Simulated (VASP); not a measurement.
Method: LDA (Ceperley-Alder, Perdew-Zunger), VASP's LDA PAW potentials (set 64) (plane waves; VASP).

A VASP calculation is set up with these files.

File POSCAR:
```
O
1.0
  1.6749500000   0.9670330000   3.7320000000
 -1.6749500000   0.9670330000   3.7320000000
  0.0000000000  -1.9340660000   3.7320000000
O
2
Cartesian
 -0.0000000000  -0.0000000000  10.5845864400
  0.0000000000  -0.0000000000   0.6114135600
```

### KPOINTS
```
Automatic
0
G
  8 8 8
```

**INCAR**
```
! general
SYSTEM=O
PREC  =Accurate
ENCUT =520
LREAL =.FALSE.
LASPH =.TRUE.

! electronic loop
EDIFF =1E-6
NELM  =100
ALGO  =Normal

! smearing
ISMEAR=0
SIGMA =0.05

! spin
ISPIN =2

! ions
IBRION=2
NSW   =60
ISIF  =3
EDIFFG=-0.01

! output
LWAVE =.FALSE.
LCHARG=.FALSE.
LORBIT=10
```

POTCAR, in this order: O (LDA.64 set). Program: vasp_std. The INCAR's line for the spin-polarised start is left out here.

Output

### OUTCAR
```
 ion  position               nearest neighbor table
   1  0.945  0.945  0.945-   2 1.22
   2  0.055  0.055  0.055-   1 1.22
  LATTYP: Found a trigonal (rhomboedric) cell.
 ALAT       =     4.2033836758
 COS(alpha) =     0.6824327386
 Subroutine PRICEL returns:
 Original cell was already a primitive cell.
 Subroutine GETGRP returns: Found 12 space group operations
The static configuration has the point symmetry D_3d.
The dynamic configuration has the point symmetry D_3d.
The overall configuration has the point symmetry D_3d.
 Subroutine INISYM returns: Found 12 space group operations
 Subroutine IBZKPT returns following result:
 Found     65 irreducible k-points:

 Following reciprocal coordinates:
            Coordinates               Weight
  0.000000  0.000000  0.000000      1.000000
  0.125000  0.000000 -0.000000      6.000000
  0.250000  0.000000 -0.000000      6.000000
  0.375000  0.000000 -0.000000      6.000000
  0.500000  0.000000 -0.000000      3.000000
  0.125000  0.125000 -0.000000      6.000000
  0.250000  0.125000 -0.000000     12.000000
  0.375000  0.125000 -0.000000     12.000000
  0.500000  0.125000 -0.000000     12.000000
 -0.375000  0.125000  0.000000     12.000000
 -0.250000  0.125000  0.000000     12.000000
 -0.125000  0.125000  0.000000      6.000000
  0.250000  0.250000 -0.000000      6.000000
  0.375000  0.250000 -0.000000     12.000000
  0.500000  0.250000 -0.000000     12.000000
 -0.375000  0.250000  0.000000     12.000000
 -0.250000  0.250000  0.000000      6.000000
  0.375000  0.375000 -0.000000      6.000000
  0.500000  0.375000  0.000000     12.000000
 -0.375000  0.375000  0.000000      6.000000
  0.500000  0.500000 -0.000000      3.000000
  0.125000  0.125000  0.125000      2.000000
...
```

OSZICAR:
```
...
DAV:   6    -0.106075617914E+02    0.28216E-03   -0.38667E-04  3183   0.222E-01    0.392E-02
DAV:   7    -0.106075651892E+02   -0.33978E-05   -0.26049E-05  3055   0.447E-02    0.154E-02
DAV:   8    -0.106075712359E+02   -0.60466E-05   -0.51014E-06  2980   0.232E-02    0.606E-03
DAV:   9    -0.106075712436E+02   -0.76967E-08   -0.56443E-07  1745   0.703E-03
  11 F= -.10607571E+02 E0= -.10607571E+02  d E =-.245740E-01  mag=     2.0000
       N       E                     dE             d eps       ncg     rms          rms(c)
DAV:   1    -0.106820065557E+02   -0.74435E-01   -0.52972E+00  2860   0.222E+01    0.213E+00
DAV:   2    -0.106012056030E+02    0.80801E-01   -0.16654E-01  3142   0.403E+00    0.814E-01
DAV:   3    -0.105929736152E+02    0.82320E-02   -0.45704E-02  3349   0.198E+00    0.324E-01
DAV:   4    -0.105935360235E+02   -0.56241E-03   -0.10674E-03  3036   0.386E-01    0.102E-01
DAV:   5    -0.105933972637E+02    0.13876E-03   -0.21149E-04  3159   0.145E-01    0.460E-02
DAV:   6    -0.105933929997E+02    0.42640E-05   -0.21947E-05  3082   0.479E-02    0.105E-02
DAV:   7    -0.105933931137E+02   -0.11400E-06   -0.30912E-06  2932   0.167E-02
  12 F= -.10593393E+02 E0= -.10593393E+02  d E =0.141781E-01  mag=     2.0000
       N       E                     dE             d eps       ncg     rms          rms(c)
DAV:   1    -0.106548040199E+02   -0.61411E-01   -0.27001E+00  2860   0.158E+01    0.150E+00
DAV:   2    -0.106147920952E+02    0.40012E-01   -0.80733E-02  3139   0.286E+00    0.591E-01
DAV:   3    -0.106100898203E+02    0.47023E-02   -0.25443E-02  3403   0.145E+00    0.234E-01
DAV:   4    -0.106104158033E+02   -0.32598E-03   -0.58865E-04  2950   0.287E-01    0.681E-02
DAV:   5    -0.106103504007E+02    0.65403E-04   -0.12124E-04  3130   0.108E-01    0.337E-02
DAV:   6    -0.106103460006E+02    0.44001E-05   -0.13110E-05  3086   0.359E-02    0.825E-03
DAV:   7    -0.106103459495E+02    0.51035E-07   -0.22026E-06  2370   0.139E-02
  13 F= -.10610346E+02 E0= -.10610346E+02  d E =-.277471E-02  mag=     2.0000
       N       E                     dE             d eps       ncg     rms          rms(c)
DAV:   1    -0.106103488830E+02   -0.28824E-05   -0.17276E-04  2860   0.128E-01    0.131E-02
DAV:   2    -0.106103458866E+02    0.29964E-05   -0.60623E-06  3059   0.242E-02    0.514E-03
DAV:   3    -0.106103455527E+02    0.33386E-06   -0.17598E-06  2045   0.121E-02
  14 F= -.10610346E+02 E0= -.10610346E+02  d E =-.277431E-02  mag=     2.0000
       N       E                     dE             d eps       ncg     rms          rms(c)
DAV:   1    -0.106103636689E+02   -0.17782E-04   -0.78899E-04  2911   0.295E-01    0.208E-02
DAV:   2    -0.106103582912E+02    0.53777E-05   -0.12873E-05  3245   0.360E-02    0.123E-02
DAV:   3    -0.106103551406E+02    0.31506E-05   -0.31202E-06  3227   0.186E-02    0.436E-03
DAV:   4    -0.106103552082E+02   -0.67567E-07   -0.24251E-07  1430   0.598E-03
  15 F= -.10610355E+02 E0= -.10610355E+02  d E =-.965544E-05  mag=     2.0000
       N       E                     dE             d eps       ncg     rms          rms(c)
DAV:   1    -0.106103557634E+02   -0.62279E-06   -0.18356E-05  2920   0.452E-02    0.330E-03
DAV:   2    -0.106103556454E+02    0.11803E-06   -0.30382E-07  1430   0.559E-03
  16 F= -.10610356E+02 E0= -.10610356E+02  d E =-.100926E-04  mag=     2.0000
       N       E                     dE             d eps       ncg     rms          rms(c)
DAV:   1    -0.106103660024E+02   -0.10239E-04   -0.23571E-04  2860   0.146E-01    0.996E-03
DAV:   2    -0.106103650929E+02    0.90950E-06   -0.18796E-06  2975   0.153E-02
  17 F= -.10610365E+02 E0= -.10610365E+02  d E =-.944752E-05  mag=     2.0000
       N       E                     dE             d eps       ncg     rms          rms(c)
DAV:   1    -0.106104054393E+02   -0.39437E-04   -0.20309E-03  2860   0.427E-01    0.326E-02
DAV:   2    -0.106103961300E+02    0.93094E-05   -0.17577E-05  3160   0.467E-02    0.182E-02
DAV:   3    -0.106103906310E+02    0.54989E-05   -0.47380E-06  3197   0.241E-02    0.947E-03
DAV:   4    -0.106103909207E+02   -0.28964E-06   -0.89643E-07  1621   0.110E-02
  18 F= -.10610391E+02 E0= -.10610391E+02  d E =-.352753E-04  mag=     2.0000
       N       E                     dE             d eps       ncg     rms          rms(c)
DAV:   1    -0.106104952789E+02   -0.10465E-03   -0.82875E-03  2860   0.863E-01    0.610E-02
DAV:   2    -0.106104603052E+02    0.34974E-04   -0.67263E-05  3134   0.911E-02    0.344E-02
DAV:   3    -0.106104394808E+02    0.20824E-04   -0.18512E-05  3261   0.471E-02    0.167E-02
DAV:   4    -0.106104407672E+02   -0.12864E-05   -0.28776E-06  2799   0.193E-02    0.214E-03
DAV:   5    -0.106104407848E+02   -0.17643E-07   -0.14471E-07  1430   0.380E-03
  19 F= -.10610441E+02 E0= -.10610441E+02  d E =-.851395E-04  mag=     2.0000
       N       E                     dE             d eps       ncg     rms          rms(c)
DAV:   1    -0.106107469758E+02   -0.30621E-03   -0.33159E-02  2860   0.173E+00    0.122E-01
DAV:   2    -0.106106070296E+02    0.13995E-03   -0.26863E-04  3131   0.182E-01    0.689E-02
DAV:   3    -0.106105237956E+02    0.83234E-04   -0.74730E-05  3255   0.944E-02    0.330E-02
DAV:   4    -0.106105289219E+02   -0.51263E-05   -0.11489E-05  3037   0.384E-02    0.425E-03
DAV:   5    -0.106105289787E+02   -0.56881E-07   -0.55146E-07  1461   0.742E-03
  20 F= -.10610529E+02 E0= -.10610529E+02  d E =-.173333E-03  mag=     2.0000
       N       E                     dE             d eps       ncg     rms          rms(c)
DAV:   1    -0.106115313771E+02   -0.10025E-02   -0.13279E-01  2860   0.346E+00    0.245E-01
DAV:   2    -0.106109708981E+02    0.56048E-03   -0.10688E-03  3128   0.363E-01    0.138E-01
DAV:   3    -0.106106372393E+02    0.33366E-03   -0.30082E-04  3255   0.189E-01    0.661E-02
DAV:   4    -0.106106582254E+02   -0.20986E-04   -0.45752E-05  3067   0.766E-02    0.853E-03
DAV:   5    -0.106106584421E+02   -0.21674E-06   -0.23283E-06  2894   0.149E-02
  21 F= -.10610658E+02 E0= -.10610658E+02  d E =-.302797E-03  mag=     2.0000
       N       E                     dE             d eps       ncg     rms          rms(c)
DAV:   1    -0.106142205349E+02   -0.35623E-02   -0.53246E-01  2860   0.693E+00    0.492E-01
DAV:   2    -0.106119737829E+02    0.22468E-02   -0.42325E-03  3137   0.723E-01    0.277E-01
DAV:   3    -0.106106335936E+02    0.13402E-02   -0.12183E-03  3258   0.381E-01    0.133E-01
DAV:   4    -0.106107213328E+02   -0.87739E-04   -0.18149E-04  3055   0.153E-01    0.172E-02
DAV:   5    -0.106107220406E+02   -0.70777E-06   -0.94799E-06  2978   0.300E-02
  22 F= -.10610722E+02 E0= -.10610722E+02  d E =-.366395E-03  mag=     2.0000
       N       E                     dE             d eps       ncg     rms          rms(c)
DAV:   1    -0.106105968866E+02    0.12445E-03   -0.33529E-02  2860   0.170E+00    0.759E-02
DAV:   2    -0.106106298115E+02   -0.32925E-04   -0.45253E-04  3280   0.227E-01    0.394E-02
DAV:   3    -0.106106235853E+02    0.62262E-05   -0.12010E-05  3052   0.397E-02    0.213E-02
DAV:   4    -0.106106193047E+02    0.42806E-05   -0.68999E-06  3160   0.287E-02    0.447E-03
DAV:   5    -0.106106194746E+02   -0.16991E-06   -0.27662E-07  1433   0.588E-03
  23 F= -.10610619E+02 E0= -.10610619E+02  d E =0.102566E-03  mag=     2.0000
       N       E                     dE             d eps       ncg     rms          rms(c)
DAV:   1    -0.106107283006E+02   -0.10900E-03   -0.17578E-02  2860   0.123E+00    0.553E-02
DAV:   2    -0.106107451887E+02   -0.16888E-04   -0.23454E-04  3275   0.164E-01    0.290E-02
DAV:   3    -0.106107420567E+02    0.31320E-05   -0.59421E-06  3055   0.285E-02    0.157E-02
DAV:   4    -0.106107398046E+02    0.22521E-05   -0.34442E-06  2968   0.206E-02    0.322E-03
DAV:   5    -0.106107398981E+02   -0.93517E-07   -0.14222E-07  1433   0.424E-03
  24 F= -.10610740E+02 E0= -.10610740E+02  d E =-.178576E-04  mag=     2.0000
```

OUTCAR:
```
------------------------ aborting loop because EDIFF is reached ----------------------------------------
  FORCE on cell =-STRESS in cart. coord.  units (eV):
  Direction    XX          YY          ZZ          XY          YZ          ZX
  --------------------------------------------------------------------------------------
  Total        0.0060281      0.0060281      0.0147119      0.0000000      0.0000000     -0.0000000
  in kB        0.3344253      0.3344254      0.8161742      0.0000000      0.0000000     -0.0000000
  external PRESSURE =       0.4950083 kB  Pullay stress =       0.0000000 kB
  volume of cell :       28.88
      direct lattice vectors                 reciprocal lattice vectors
     1.560966133  0.901224349  3.421506891     0.320314445  0.184933604  0.097422961
    -1.560966133  0.901224349  3.421506891    -0.320314445  0.184933604  0.097422961
     0.000000000 -1.802448699  3.421506891     0.000000000 -0.369867207  0.097422961
 POSITION                                       TOTAL-FORCE (eV/Angst)
 -----------------------------------------------------------------------------------
      0.00000      0.00000      9.65326        -0.000000      0.000000     -0.000831
      0.00000      0.00000      0.61126         0.000000     -0.000000      0.000831
 -----------------------------------------------------------------------------------
    total drift:                               -0.000000     -0.000000      0.000000
  FREE ENERGIE OF THE ION-ELECTRON SYSTEM (eV)
  ---------------------------------------------------
  free  energy   TOTEN  =       -10.6107398981 eV

  energy  without entropy=      -10.6107398981  energy(sigma->0) =      -10.61073990

 total charge

# of ion       s       p       d       tot
------------------------------------------
    1        1.600   3.285   0.000   4.885
    2        1.600   3.285   0.000   4.885
--------------------------------------------------
tot          3.200   6.569   0.000   9.769

 magnetization (x)

# of ion       s       p       d       tot
------------------------------------------
    1        0.009   0.798   0.000   0.807
    2        0.009   0.798   0.000   0.807
--------------------------------------------------
tot          0.018   1.596   0.000   1.614

 reached required accuracy - stopping structural energy minimisation
```
(Selected blocks of OUTCAR.)

**CONTCAR**
```
O
   1.00000000000000
     1.5609661328281610    0.9012243493019224    3.4215068907426009
    -1.5609661328281610    0.9012243493019224    3.4215068907426009
     0.0000000000000000   -1.8024486986038448    3.4215068907426009
  O
     2
Direct
     0.9404488397341321    0.9404488397341321    0.9404488397341321
     0.0595511602658682    0.0595511602658682    0.0595511602658682
```

Energy and stress use the plane-wave basis of the starting cell. The run has a spin-polarised start. Other spin orders were not tried in this run.

The structure comes from a computed database's O entry (R-3m); how it stands against other phases isn't given here. This run relaxes it. Symmetry was kept, so distortions that lower it aren't found.
